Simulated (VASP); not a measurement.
## A slab model of MgSe (001), 3 units

Wanted: how MgSe (001), 3 units relaxes, and what it costs to take an electron out.

Program: VASP 6.6.1. Level of theory: PBE; plane waves and PAW (Mg, Se). Results are calculated unless marked as measured.

## Step 1: Starting point

The cell holds 6 atoms: 3 Mg and 3 Se. Cell: a = 3.861 Å, b = 3.861 Å, c = 23.460 Å, α = 90.0°, β = 90.0°, γ = 90.0°. It derives from MgSe (rocksalt MgSe). Vacuum lies along c.

Structure file:

```cif
data_structure
_symmetry_space_group_name_H-M 'P 1'
_symmetry_Int_Tables_number 1
_cell_length_a 3.8608
_cell_length_b 3.8608
_cell_length_c 23.4600
_cell_angle_alpha 90.000
_cell_angle_beta 90.000
_cell_angle_gamma 90.000
_cell_volume 349.69
loop_
_atom_site_label
_atom_site_type_symbol
_atom_site_fract_x
_atom_site_fract_y
_atom_site_fract_z
_atom_site_occupancy
Mg1 Mg 0.50000 0.50000 0.38363 1
Mg2 Mg 0.00000 0.00000 0.50000 1
Mg3 Mg 0.50000 0.50000 0.61637 1
Se4 Se 0.00000 0.00000 0.38363 1
Se5 Se 0.50000 0.50000 0.50000 1
Se6 Se 0.00000 0.00000 0.61637 1
```

## Step 2: Relaxing the slab

All atoms relax at the fixed cell.

Contents of INCAR:

```
SYSTEM = MgSe
PREC = Normal
ENCUT = 300
EDIFF = 1E-05
NELM = 120
ISMEAR = 0
SIGMA = 0.05
LREAL = .FALSE.
ALGO = Fast
GGA = PE
NBANDS = 18
LORBIT = 11
LWAVE = .FALSE.
LCHARG = .FALSE.
KPAR = 2
IBRION = 2
NSW = 40
ISIF = 2
EDIFFG = -0.03
POTIM = 0.4
MAXMIX = 40
IDIPOL = 3
LDIPOL = .TRUE.
DIPOL = 0.5 0.5 0.5
```

Contents of POSCAR:

```
MgSe
1.0
    3.8608030300      0.0000000000      0.0000000000
    0.0000000000      3.8608030300      0.0000000000
    0.0000000000      0.0000000000     23.4600000000
Mg Se
3 3
Direct
    0.5000000000      0.5000000000      0.3836317136
    0.0000000000      0.0000000000      0.5000000000
    0.5000000000      0.5000000000      0.6163682864
    0.0000000000      0.0000000000      0.3836317136
    0.5000000000      0.5000000000      0.5000000000
    0.0000000000      0.0000000000      0.6163682864
```

Contents of KPOINTS:

```
Automatic mesh
0
Gamma
8 8 1
0 0 0
```

Potentials, in the order of the species: Mg and Se (PBE family, release 64).

On the command line:

```sh
$ mpirun -np 2 vasp_std
```

The log of the run:

```text
[banner, memory and clock lines left out]
running    2 mpi-ranks, on    1 nodes
 distrk:  each k-point on    1 cores,    2 groups
 distr:  one band on    1 cores,    1 groups

 POSCAR found type information on POSCAR MgSe
 POSCAR found :  2 types and       6 ions
 LDA part: xc-table for (Slater+PW92), standard interpolation
 POSCAR, INCAR and KPOINTS ok, starting setup
 FFT: planning ... GRIDC
 FFT: planning ... GRID_SOFT
 FFT: planning ... GRID
 WAVECAR not read
 entering main loop
       N       E                     dE             d eps       ncg     rms          rms(c)
DAV:   1     0.123024425787E+03    0.12302E+03   -0.58303E+03   540   0.614E+02
DAV:   2    -0.458811064317E+01   -0.12761E+03   -0.12459E+03   774   0.141E+02
DAV:   3    -0.225918223160E+02   -0.18004E+02   -0.17943E+02   596   0.603E+01
DAV:   4    -0.231299653014E+02   -0.53814E+00   -0.53768E+00   754   0.131E+01
DAV:   5    -0.231386940921E+02   -0.87288E-02   -0.87275E-02   692   0.143E+00    0.534E+00
RMM:   6    -0.219738425300E+02    0.11649E+01   -0.15251E+00   540   0.471E+00    0.323E+00
RMM:   7    -0.217571527007E+02    0.21669E+00   -0.16137E+00   540   0.469E+00    0.156E+00
RMM:   8    -0.217602988690E+02   -0.31462E-02   -0.23641E-01   540   0.211E+00    0.573E-01
RMM:   9    -0.217450732888E+02    0.15226E-01   -0.36380E-02   540   0.852E-01    0.148E-01
RMM:  10    -0.217470798250E+02   -0.20065E-02   -0.17844E-02   540   0.493E-01    0.209E-01
RMM:  11    -0.217461739522E+02    0.90587E-03   -0.19349E-03   540   0.212E-01    0.591E-02
RMM:  12    -0.217466726911E+02   -0.49874E-03   -0.16382E-03   540   0.168E-01    0.284E-02
RMM:  13    -0.217469400879E+02   -0.26740E-03   -0.23572E-04   544   0.682E-02    0.241E-02
RMM:  14    -0.217473692380E+02   -0.42915E-03   -0.93343E-05   475   0.399E-02    0.127E-02
RMM:  15    -0.217474553343E+02   -0.86096E-04   -0.39646E-05   418   0.223E-02    0.267E-03
RMM:  16    -0.217475419030E+02   -0.86569E-04   -0.10479E-05   373   0.129E-02    0.271E-03
RMM:  17    -0.217475599000E+02   -0.17997E-04   -0.40658E-06   300   0.707E-03    0.254E-03
RMM:  18    -0.217475671535E+02   -0.72535E-05   -0.98166E-07   229   0.457E-03
   1 F= -.21747567E+02 E0= -.21747567E+02  d E =-.217476E+02
 curvature:   0.00 expect dE= 0.000E+00 dE for cont linesearch  0.000E+00
 trial: gam= 0.00000 g(F)=  0.477E-01 g(S)=  0.000E+00 ort = 0.000E+00 (trialstep = 0.100E+01)
 search vector abs. value=  0.477E-01
 bond charge predicted
       N       E                     dE             d eps       ncg     rms          rms(c)
DAV:   1    -0.217875668181E+02   -0.40007E-01   -0.89838E-01   608   0.469E+00    0.275E-01
RMM:   2    -0.217895628549E+02   -0.19960E-02   -0.40683E-02   540   0.102E+00    0.119E-01
RMM:   3    -0.217900152194E+02   -0.45236E-03   -0.55652E-03   541   0.403E-01    0.105E-01
RMM:   4    -0.217903237014E+02   -0.30848E-03   -0.19016E-03   540   0.205E-01    0.368E-02
RMM:   5    -0.217904114490E+02   -0.87748E-04   -0.57637E-04   536   0.106E-01    0.250E-02
RMM:   6    -0.217904137979E+02   -0.23489E-05   -0.15819E-04   537   0.579E-02    0.115E-02
RMM:   7    -0.217904204456E+02   -0.66477E-05   -0.56132E-05   471   0.324E-02
   2 F= -.21790420E+02 E0= -.21790420E+02  d E =-.428533E-01
[...]
3 F= -.21861028E+02 E0= -.21861028E+02  d E =-.113461E+00
 curvature:  -2.32 expect dE=-0.394E-02 dE for cont linesearch -0.394E-02
 ZBRENT: extrapolating
 opt :   4.9334  next Energy=   -21.865230 (dE=-0.118E+00)
 bond charge predicted
       N       E                     dE             d eps       ncg     rms          rms(c)
DAV:   1    -0.218630034137E+02   -0.19743E-02   -0.78293E-01   590   0.433E+00    0.303E-01
RMM:   2    -0.218647169714E+02   -0.17136E-02   -0.32468E-02   540   0.899E-01    0.258E-01
RMM:   3    -0.218650760492E+02   -0.35908E-03   -0.47374E-03   543   0.358E-01    0.873E-02
RMM:   4    -0.218651312357E+02   -0.55187E-04   -0.10585E-03   549   0.168E-01    0.516E-02
RMM:   5    -0.218651413202E+02   -0.10084E-04   -0.36233E-04   534   0.938E-02    0.225E-02
RMM:   6    -0.218651441847E+02   -0.28645E-05   -0.38835E-05   450   0.391E-02
   4 F= -.21865144E+02 E0= -.21865144E+02  d E =-.117577E+00
 curvature:  -2.47 expect dE=-0.598E-04 dE for cont linesearch -0.184E-05
 trial: gam= 0.00446 g(F)=  0.242E-04 g(S)=  0.000E+00 ort =-0.189E-03 (trialstep = 0.179E+01)
 search vector abs. value=  0.234E-04
 reached required accuracy - stopping structural energy minimisation
```

Run time: 15 s. Hardware: 2 MPI ranks of Intel Xeon 6975P-C (Granite Rapids), shared host; peak memory 0.36 GiB; 28 s of CPU time.

The logs omit lines about the potential files and the build; timing stands in the text.

Parts of OUTCAR (step 2):

```text
ion  position               nearest neighbor table
   1  0.500  0.500  0.384-   5 2.73   4 2.73   4 2.73   4 2.73   4 2.73
   2  0.000  0.000  0.500-   4 2.73   6 2.73   5 2.73   5 2.73   5 2.73   5 2.73
   3  0.500  0.500  0.616-   5 2.73   6 2.73   6 2.73   6 2.73   6 2.73
   4  0.000  0.000  0.384-   2 2.73   1 2.73   1 2.73   1 2.73   1 2.73
   5  0.500  0.500  0.500-   1 2.73   3 2.73   2 2.73   2 2.73   2 2.73   2 2.73
   6  0.000  0.000  0.616-   2 2.73   3 2.73   3 2.73   3 2.73   3 2.73

  LATTYP: Found a simple tetragonal cell.
 ALAT       =     3.8608030300
 C/A-ratio  =     6.0764560683

 Subroutine GETGRP returns: Found 16 space group operations
 (whereof 16 operations were pure point group operations)

The static configuration has the point symmetry D_4h.

 Found     15 irreducible k-points:

   k-points           NKPTS =     15   k-points in BZ     NKDIM =     15   number of bands    NBANDS=     18

   dimension x,y,z NGX =    16 NGY =   16 NGZ =  100
   dimension x,y,z NGXF=    32 NGYF=   32 NGZF=  200

   ENCUT  =  300.0 eV  22.05 Ry    4.70 a.u.   5.45  5.45 33.13*2*pi/ulx,y,z

   NELECT =      24.0000    total number of electrons

 k-points in reciprocal lattice and weights: Automatic mesh
   0.00000000  0.00000000  0.00000000       0.016
   0.12500000  0.00000000  0.00000000       0.062
   0.25000000  0.00000000  0.00000000       0.062
   0.37500000  0.00000000  0.00000000       0.062
   0.50000000  0.00000000  0.00000000       0.031
   0.12500000  0.12500000  0.00000000       0.062
   0.25000000  0.12500000  0.00000000       0.125
   0.37500000  0.12500000  0.00000000       0.125
   0.50000000  0.12500000  0.00000000       0.062
[...]
0.50000000  0.37500000  0.00000000       0.062
   0.50000000  0.50000000  0.00000000       0.016

 dipolmoment           0.000000      0.000000     -0.000000 electrons x Angstroem

 average (electrostatic) potential at core
       1 -43.7220       2 -43.4772       3 -43.7220       4 -58.9775       5 -59.3288
       6 -58.9775

 E-fermi :  -2.1829

 k-point     1 :       0.0000    0.0000    0.0000
  band No.  band energies     occupation
    ...
      8      -3.0397      2.00000
      9      -2.9540      2.00000
     10      -2.9540      2.00000
     11      -2.5090      2.00000
     12      -2.5090      2.00000
     13      -0.2211      0.00000
     14       0.4916      0.00000
     15       0.8235      0.00000
     16       2.0725      0.00000
     17       2.4165      0.00000
    ...

 k-point     2 :       0.1250    0.0000    0.0000
  band No.  band energies     occupation
    ...
      8      -3.6687      2.00000
      9      -3.1469      2.00000
     10      -2.8951      2.00000
     11      -2.6754      2.00000
     12      -2.4876      2.00000
     13       0.4298      0.00000
     14       0.9283      0.00000
     15       1.0609      0.00000
     16       2.5842      0.00000
     17       2.6557      0.00000
    ...

 k-point     3 :       0.2500    0.0000    0.0000
  band No.  band energies     occupation
    ...
      8      -3.4541      2.00000
      9      -3.2242      2.00000
     10      -2.7748      2.00000
     11      -2.7433      2.00000
     12      -2.4526      2.00000
     13       1.2457      0.00000
     14       1.2758      0.00000
     15       1.7100      0.00000
     16       2.7491      0.00000
     17       3.0102      0.00000
    ...

  Total       -1.5685919     -1.5685919      0.1195554      0.0000000      0.0000000      0.0000000
  in kB       -7.1868279     -7.1868279      0.5477680      0.0000000      0.0000000      0.0000000
  external PRESSURE =      -4.6086293 kB  Pullay stress =       0.0000000 kB

  energy-cutoff  :      300.00
  volume of cell :      349.69
      direct lattice vectors                 reciprocal lattice vectors
     3.860803030  0.000000000  0.000000000     0.259013473  0.000000000  0.000000000
     0.000000000  3.860803030  0.000000000     0.000000000  0.259013473  0.000000000
     0.000000000  0.000000000 23.460000000     0.000000000  0.000000000  0.042625746

 POSITION                                       TOTAL-FORCE (eV/Angst)
 -----------------------------------------------------------------------------------
      1.93040      1.93040      9.10042         0.000000     -0.000000     -0.015004
      0.00000      3.86080     11.73000         0.000000      0.000000     -0.000000
      1.93040      1.93040     14.35958        -0.000000      0.000000      0.015004
      0.00000      3.86080      8.88904         0.000000     -0.000000     -0.009388
      1.93040      1.93040     11.73000         0.000000      0.000000     -0.000000
      0.00000      3.86080     14.57096         0.000000      0.000000      0.009388
 -----------------------------------------------------------------------------------
    total drift:                                0.000000      0.000000      0.000000

  FREE ENERGIE OF THE ION-ELECTRON SYSTEM (eV)
  ---------------------------------------------------
  free  energy   TOTEN  =       -21.8651441847 eV

  energy  without entropy=      -21.8651441847  energy(sigma->0) =      -21.86514418

 reached required accuracy - stopping structural energy minimisation

 vacuum level on the upper side and lower side of the slab         2.870         2.870

 total charge
# of ion       s       p       d       tot
------------------------------------------
    1        0.145   0.112   0.029   0.286
    2        0.142   0.118   0.031   0.291
    3        0.145   0.112   0.029   0.286
    4        1.437   2.448   0.008   3.894
    5        1.434   2.517   0.013   3.964
    6        1.437   2.448   0.008   3.894
--------------------------------------------------
tot          4.739   7.755   0.120  12.614

[... 3 further parts left out ...]
```

CONTCAR:

```
MgSe
   1.00000000000000
     3.8608030300000000    0.0000000000000000    0.0000000000000000
     0.0000000000000000    3.8608030300000000    0.0000000000000000
     0.0000000000000000    0.0000000000000000   23.4600000000000009
  Mg              Se
     3     3
Direct
     0.5000000000000000    0.5000000000000000    0.3879121663410162
     0.0000000000000000    1.0000000000000000    0.5000000000000000
     0.5000000000000000    0.5000000000000000    0.6120878336589838
     0.0000000000000000    1.0000000000000000    0.3789018208172652
     0.5000000000000000    0.5000000000000000    0.5000000000000000
     0.0000000000000000    1.0000000000000000    0.6210981791827348
```

The gap is read on the k-mesh alone, so it is an upper bound where the band edges lie off the mesh. The run keeps the 16 symmetry operations of its start, so it cannot find a distortion of lower symmetry.

Relaxation path:

| step | energy less that of the first step (eV) | largest force (eV/Å) |
| --- | --- | --- |
| 1 | 0.0000 | 0.5828 |
| 2 | -0.0429 | 0.4567 |
| 3 | -0.1135 | 0.1110 |
| 4 | -0.1176 | 0.0150 |

The atoms that moved most (Å):

| atom | dx | dy | dz | length |
| --- | --- | --- | --- | --- |
| Se6 | 0.000 | 0.000 | 0.111 | 0.111 |
| Se4 | 0.000 | 0.000 | -0.111 | 0.111 |
| Mg1 | 0.000 | 0.000 | 0.100 | 0.100 |
| Mg3 | 0.000 | 0.000 | -0.100 | 0.100 |

Final coordinates:

```xyz
6
Lattice="3.8608 0.0000 0.0000 0.0000 3.8608 0.0000 0.0000 0.0000 23.4600" Properties=species:S:1:pos:R:3
Mg    1.9304    1.9304    9.1004
Mg    0.0000    0.0000   11.7300
Mg    1.9304    1.9304   14.3596
Se    0.0000    0.0000    8.8890
Se    1.9304    1.9304   11.7300
Se    0.0000    0.0000   14.5710
```

This step gave:

```
electronic cycles                               : 38
electrons                                       : 24
free energy (TOTEN)                             : -21.87 eV
Fermi energy                                    : -2.183 eV
labelled metallic, from the levels on this mesh : no
dipole moment                                   : 0, 0, 0 e·Å
gap on the k-mesh                               : 1.853 eV
least direct gap on the k-mesh                  : 2.288 eV
```

The run ended after 4 ionic steps, 0.118 eV below its first step, once the forces on the free atoms met EDIFFG = -0.03.

Only the dipole across the slab is computed (IDIPOL = 3); zeros along the plane are no results.

[end of part 1 of 3]

[Lines on the potential files, build, host, timing and source positions are cut from VASP's logs without a mark.]

[Logs are printed without paths, hosts, clocks, repeated set-up lines and the standing remarks that a program may print on its own settings, such as how far it seeks lower states.]

[Hosts, paths, dates, database ids (printed as entryN), source tags and the programs' standing remarks are cut or masked in the printed files.]

[In band tables of VASP the shares of atoms and orbitals are scaled to a sum of 1 inside the atoms' spheres.]

[Runs that stopped without an error message from VASP are left out.]
